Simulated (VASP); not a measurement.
Here is the system:

```
VBr2
1.0
    3.70429     0.00000     0.00000
   -1.85215     3.20801     0.00000
    0.00000     0.00000     5.81632
V Br
1 2
Direct
  0.00000   0.00000   0.00000
  0.33333   0.66667   0.24220
  0.66667   0.33333   0.75780
```

Computed with LDA (Ceperley-Alder, Perdew-Zunger), VASP's LDA PAW potentials (set 64) (plane waves; VASP). Numerical set-up: 400 eV cut-off, 8×8×5 Γ-centred mesh, tetrahedra with Blöchl corrections, potentials V_sv Br.

The run has a spin-polarised start. With one V atom per cell, the order is ferromagnetic. Other spin orders were not tried in this run.

Question: Predict the cell moment, energy per atom (σ→0).

Answer: 
| Item | Result |
|---|---|
| cell moment | 3.00 μB |
| energy per atom (σ→0) | -521.0 kJ/mol of atoms |

Question: Give the moment on each site (PAW-sphere projection).

Answer: 
| site | moment (μB) |
|---|---|
| V1 | 2.59 |
| Br2 | 0.00 |
| Br3 | 0.00 |

Only differences to runs with the same potentials and settings are physical.

The structure comes from a computed database's VBr2 entry (P-3m1); how it stands against other phases isn't given here. It was relaxed first, which changed the volume by -15 %.
